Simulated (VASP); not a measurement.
# Sb2Ru (Pnnm) in VASP: a series of runs

The runs below take Sb2Ru through single point, with r2SCAN.

All numbers are computed with VASP 6.6.1; they aren't measurements. Logs are shortened: lines on timing, memory, paths and dates and some standing lists are left out, and cuts for length are marked.

## Step 1: The crystal as given

The structure is orthorhombic, space group Pnnm (No. 58). The conventional cell has a = 5.983 Å, b = 6.732 Å, c = 3.234 Å, α = 90.00°, β = 90.00°, γ = 90.00°. Sb (site symmetry m) has 3 Ru at 2.65 to 2.68 Å and 1 Sb at 2.86 Å as nearest neighbours. Around Ru (site symmetry 2/m) lie 6 Sb at 2.65 to 2.68 Å.

The cell was built by a generator and needn't be a form met in nature.

## Step 2: Single point, r2SCAN

POSCAR reads:

```
Sb2Ru
1.0
    5.9826269800      0.0000000000      0.0000000000
    0.0000000000      6.7324793100      0.0000000000
    0.0000000000      0.0000000000      3.2341811300
Sb Ru
4 2
Direct
    0.1800000000      0.3600000000      0.0000000000
    0.8200000000      0.6400000000      0.0000000000
    0.6800000000      0.1400000000      0.5000000000
    0.3200000000      0.8600000000      0.5000000000
    0.0000000000      0.0000000000      0.0000000000
    0.5000000000      0.5000000000      0.5000000000
```

INCAR.step1 reads:

```
PREC = Accurate
ENCUT = 520
ISMEAR = -1
SIGMA = 0.1
LREAL = F
LASPH = T
NELM = 60
NBANDS = 33
GGA = PE
ALGO = Normal
EDIFF = 1E-4
LWAVE = T
LCHARG = F
```

INCAR.step2 reads:

```
PREC = Accurate
ENCUT = 520
EDIFF = 1E-6
ISMEAR = -1
SIGMA = 0.1
LREAL = F
LASPH = T
NELM = 60
ALGO = Normal
ISIF = 2
LWAVE = F
LCHARG = T
METAGGA = R2SCAN
LMIXTAU = T
LELF = T
LVHAR = T
NBANDS = 33
ISTART = 1
```

KPOINTS reads:

```
Automatic mesh
0
Gamma
  3 3 6
```

Potentials or basis: VASP PAW PBE potentials, release 64 (Sb, Ru_pv).

Command:

```sh
$ cat potpaw_PBE.64/Sb/POTCAR potpaw_PBE.64/Ru_pv/POTCAR > POTCAR
$ cp INCAR.step1 INCAR
$ mpirun -np 1 vasp_std > vasp.out
$ cp INCAR.step2 INCAR
$ mpirun -np 1 vasp_std > vasp.out
```

OUTCAR:

```text
PREC = Accurate
   ENCUT = 520
   EDIFF = 1E-6
   ISMEAR = -1
   LREAL = F
   LASPH = T
   NELM = 60
   ISIF = 2
   METAGGA = R2SCAN
   ISTART = 1

 ion  position               nearest neighbor table
   1  0.180  0.360  0.000-   5 2.65   6 2.68   6 2.68   2 2.86   3 3.71   3 3.71   3 3.71   3 3.71

   2  0.820  0.640  0.000-   5 2.65   6 2.68   6 2.68   1 2.86   4 3.71   4 3.71   4 3.71   4 3.71

   3  0.680  0.140  0.500-   6 2.65   5 2.68   5 2.68   4 2.86   1 3.71   1 3.71   1 3.71   1 3.71

   4  0.320  0.860  0.500-   6 2.65   5 2.68   5 2.68   3 2.86   2 3.71   2 3.71   2 3.71   2 3.71

   5  0.000  0.000  0.000-   1 2.65   2 2.65   3 2.68   4 2.68   3 2.68   4 2.68
   6  0.500  0.500  0.500-   3 2.65   4 2.65   1 2.68   2 2.68   1 2.68   2 2.68

  LATTYP: Found a simple orthorhombic cell.
 ALAT       =     3.2341811300
 B/A-ratio  =     1.8498119739
 C/A-ratio  =     2.0816642728

  Lattice vectors:

 A1 = (   0.0000000000,   0.0000000000,   3.2341811300)
 A2 = (   5.9826269800,   0.0000000000,   0.0000000000)
 A3 = (   0.0000000000,   6.7324793100,   0.0000000000)

Analysis of symmetry for initial positions (statically):
=====================================================================
 Subroutine PRICEL returns:
 Original cell was already a primitive cell.

 Routine SETGRP: Setting up the symmetry group for a
 simple orthorhombic supercell.

 Subroutine GETGRP returns: Found  8 space group operations
 (whereof  4 operations were pure point group operations)
 out of a pool of  8 trial point group operations.

The static configuration has the point symmetry C_2h.
 The point group associated with its full space group is D_2h.

Analysis of symmetry for dynamics (positions and initial velocities):
=====================================================================
 Subroutine PRICEL returns:
 Original cell was already a primitive cell.

 Routine SETGRP: Setting up the symmetry group for a
 simple orthorhombic supercell.

 Subroutine GETGRP returns: Found  8 space group operations
 (whereof  4 operations were pure point group operations)
 out of a pool of  8 trial point group operations.

The dynamic configuration has the point symmetry C_2h.
 The point group associated with its full space group is D_2h.

 Subroutine INISYM returns: Found  8 space group operations
 (whereof  4 operations are pure point group operations),
 and found     1 'primitive' translations

----------------------------------------------------------------------------------------

                                     Primitive cell

  volume of cell :     130.2661

  direct lattice vectors                    reciprocal lattice vectors
     5.982626980  0.000000000  0.000000000     0.167150652  0.000000000  0.000000000
     0.000000000  6.732479310  0.000000000     0.000000000  0.148533691  0.000000000
     0.000000000  0.000000000  3.234181130     0.000000000  0.000000000  0.309197277

  length of vectors
     5.982626980  6.732479310  3.234181130     0.167150652  0.148533691  0.309197277

  position of ions in fractional coordinates (direct lattice)
     0.180000000  0.360000000  0.000000000
     0.820000000  0.640000000  0.000000000
     0.680000000  0.140000000  0.500000000
     0.320000000  0.860000000  0.500000000
     0.000000000  0.000000000  0.000000000
     0.500000000  0.500000000  0.500000000

  ion indices of the primitive-cell ions
   primitive index   ion index
                 1           1
                 2           2
                 3           3
                 4           4
                 5           5
                 6           6

----------------------------------------------------------------------------------------

 KPOINTS: Automatic mesh

Automatic generation of k-mesh.
 Grid dimensions read from file:
 generate k-points for:    3    3    6

 Generating k-lattice:

  Cartesian coordinates                     Fractional coordinates (reciprocal lattice)
     0.055716884  0.000000000  0.000000000     0.333333333  0.000000000  0.000000000
     0.000000000  0.049511230  0.000000000     0.000000000  0.333333333  0.000000000
     0.000000000  0.000000000  0.051532880     0.000000000  0.000000000  0.166666667

  Length of vectors
     0.055716884  0.049511230  0.051532880

  Shift w.r.t. Gamma in fractional coordinates (k-lattice)
     0.000000000  0.000000000  0.000000000

 Subroutine IBZKPT returns following result:
 ===========================================

 Found     16 irreducible k-points:

 Following reciprocal coordinates:
            Coordinates               Weight
  0.000000  0.000000  0.000000      1.000000
  0.333333  0.000000  0.000000      2.000000
  0.000000  0.333333  0.000000      2.000000
  0.333333  0.333333  0.000000      4.000000
  0.000000  0.000000  0.166667      2.000000
  0.333333  0.000000  0.166667      4.000000
[... 8 lines left out ...]
  0.000000  0.333333  0.500000      2.000000
  0.333333  0.333333  0.500000      4.000000
   k-points           NKPTS =     16   k-points in BZ     NKDIM =     16   number of bands    NBANDS=     33
   number of dos      NEDOS =    301   number of ions     NIONS =      6
   total plane-waves  NPLWV =  57600
   dimension x,y,z NGX =    48 NGY =   50 NGZ =   24
   dimension x,y,z NGXF=    96 NGYF=  100 NGZF=   48
   ions per type =               4   2
   NGX,Y,Z   is equivalent  to a cutoff of  13.34, 12.35, 12.34 a.u.
   NGXF,Y,Z  is equivalent  to a cutoff of  26.68, 24.69, 24.67 a.u.
 SYSTEM =  unknown system
   PREC   = accura    normal or accurate (medium, high low for compatibility)
   ISTART =      1    job   : 0-new  1-cont  2-samecut
   ICHARG =      0    charge: 1-file 2-atom 10-const
   ISPIN  =      1    spin polarized calculation?
   LNONCOLLINEAR =      F non collinear calculations
   LSORBIT =      F    spin-orbit coupling
   LASPH  =      T    aspherical Exc in radial PAW
   ENCUT  =  520.0 eV  38.22 Ry    6.18 a.u.  11.12 12.52  6.01*2*pi/ulx,y,z
   NELM   =     60;   NELMIN=  2; NELMDL=  0     # of ELM steps
   EDIFF  = 0.1E-05   stopping-criterion for ELM
   LREAL  =      F    real-space projection
   EDIFFG = 0.1E-04   stopping-criterion for IOM
   NSW    =      0    number of steps for IOM
   IBRION =     -1    ionic relax: 0-MD 1-quasi-New 2-CG
   NFREE  =      0    steps in history (QN), initial steepest desc. (CG)
   ISIF   =      2    stress and relaxation
   ISYM   =      2    0-nonsym 1-usesym 2-fastsym
   POTIM  = 0.5000    time-step for ionic-motion
   TEBEG  =    0.0;   TEEND  =   0.0 temperature during run
   PSTRESS=    0.0 pullay stress
   NELECT =      48.0000    total number of electrons
   NUPDOWN=      -1.0000    fix difference up-down
   EMIN   =  10.00;   EMAX   =-10.00  energy-range for DOS
   EFERMI =   0.00;   METHOD = LEGACY
   ISMEAR =    -1;   SIGMA  =   0.10  broadening in eV -4-tet -1-fermi 0-gaus
   EFERMI_NEDOS =   21; number of points for ismear=-14 and -15
   IALGO  =     38    algorithm
   IMIX   =      4    mixing-type and parameters
     AMIX     =   0.40;   BMIX     =  1.00
     AMIX_MAG =   1.60;   BMIX_MAG =  1.00
  volume/ion in A,a.u.               =      21.71       146.51
  Fermi-wavevector in a.u.,A,eV,Ry     =   1.173667  2.217909 18.741940  1.377494
  Thomas-Fermi vector in A             =   2.310076
   LORBIT       =      0    0 simple, 1 ext, 2 COOP (PROOUT), +10 PAW based schemes
   METAGGA = R2SCAN    functional components
   LHFCALC =     F    Hartree Fock is set to
   AEXX    =    0.0000 exact exchange contribution
   IVDW    =     0    specifies the selected vdW correction
   LEPSILON=     F    determine dielectric tensor
   LRPA    =     F    only Hartree local field effects (RPA)
 non-spin polarized calculation
  energy-cutoff  :      520.00
  volume of cell :      130.27
 maximum number of plane-waves:      3536
 NGX is ok and might be reduce to    48
   NGX = 23   NGY = 25   NGZ = 13

 number of electron      48.0000009 magnetization

 Free energy of the ion-electron system (eV)
  ---------------------------------------------------
  ext. energy  EPLUGINS =         0.00000000
  ---------------------------------------------------
  free energy    TOTEN  =      -155.38383969 eV

  energy without entropy =     -155.36459934  energy(sigma->0) =     -155.37421952

 E-fermi :   9.1634     XC(G=0): -11.7551

 val. band max:        8.8970462712   @ k =   0.0000   0.3333   0.1667
 cond. band min:       9.3083339169   @ k =   0.0000   0.0000   0.3333
 fundamental gap:      0.4112876457
 Fermi energy:         9.1633668843

 k-point     1 :       0.0000    0.0000    0.0000
  band No.  band energies     occupation
      1     -34.4858      2.00000
      2     -34.4840      2.00000
      3     -34.4653      2.00000
      4     -34.4642      2.00000
      5     -34.2211      2.00000
      6     -34.2181      2.00000
[... 25 lines left out ...]
     32      15.8279      0.00000
     33      16.1499      0.00000

 k-point     2 :       0.3333    0.0000    0.0000
  band No.  band energies     occupation
      1     -34.4853      2.00000
      2     -34.4845      2.00000
      3     -34.4650      2.00000
      4     -34.4645      2.00000
      5     -34.2204      2.00000
      6     -34.2189      2.00000
[... 25 lines left out ...]
     32      15.3422      0.00000
     33      15.5384      0.00000
[... 466 lines left out ...]
     32      13.6609      0.00000
     33      15.2182      0.00000

 k-point    16 :       0.3333    0.3333    0.5000
  band No.  band energies     occupation
      1     -34.5579      2.00000
      2     -34.5579      2.00000
      3     -34.4711      2.00000
      4     -34.4711      2.00000
      5     -34.2113      2.00000
      6     -34.2113      2.00000
[... 25 lines left out ...]
     32      13.8687      0.00000
     33      14.3349      0.00000

------------------------ aborting loop because EDIFF is reached ----------------------------------------

  FORCE on cell =-STRESS in cart. coord.  units (eV):
  Direction    XX          YY          ZZ          XY          YZ          ZX
  --------------------------------------------------------------------------------------
  -------------------------------------------------------------------------------------
  Total       -0.9236653     -0.8102313     -1.4155847     -0.0000000      0.0000000      0.0000000
  in kB      -11.3604076     -9.9652521    -17.4106564     -0.0000000      0.0000000      0.0000000
  external PRESSURE =     -12.9121053 kB  Pullay stress =       0.0000000 kB

 VOLUME and BASIS-vectors are now :
 -----------------------------------------------------------------------------
  energy-cutoff  :      520.00
  volume of cell :      130.27
      direct lattice vectors                 reciprocal lattice vectors
     5.982626980  0.000000000  0.000000000     0.167150652  0.000000000  0.000000000
     0.000000000  6.732479310  0.000000000     0.000000000  0.148533691  0.000000000
     0.000000000  0.000000000  3.234181130     0.000000000  0.000000000  0.309197277

 POSITION                                       TOTAL-FORCE (eV/Angst)
 -----------------------------------------------------------------------------------
      1.07687      2.42369      0.00000         0.279137     -0.132928      0.000000
      4.90575      4.30879      0.00000        -0.279137      0.132928      0.000000
      4.06819      0.94255      1.61709         0.279137      0.132928      0.000000
      1.91444      5.78993      1.61709        -0.279137     -0.132928      0.000000
      0.00000      0.00000      0.00000        -0.000000      0.000000      0.000000
      2.99131      3.36624      1.61709        -0.000000      0.000000      0.000000
 -----------------------------------------------------------------------------------
    total drift:                                0.000000     -0.000000     -0.000000

  FREE ENERGIE OF THE ION-ELECTRON SYSTEM (eV)
  ---------------------------------------------------
  free  energy   TOTEN  =      -155.3838396882 eV

  energy  without entropy=     -155.3645993428  energy(sigma->0) =     -155.37421952
```

It took 1.8 min on 1 thread of Intel Xeon Platinum 8488C (Sapphire Rapids), shared host; peak memory 0.27 GiB.

What came out:

```yaml
Free_energy: -155.3838 eV
Pressure: -1.3 GPa
Largest_force: 0.309 eV/Å
Band_gap_on_the_k_mesh: 0.41 eV, indirect (least direct gap 0.86 eV)
```

Forces in eV/Å, atoms in the order of the input:
```
Sb   0.279 -0.133  0.000
Sb  -0.279  0.133  0.000
Sb   0.279  0.133  0.000
Sb  -0.279 -0.133  0.000
Ru   0.000  0.000  0.000
Ru   0.000  0.000  0.000
```

Caveat: the PAW data sets were made with another functional, which shifts forces and pressure a little; spin-orbit coupling is left out, which moves the levels of the heavy elements; an odd mesh through Γ misses points on the zone boundary, where band edges often lie.

[end of part 1 of 2]
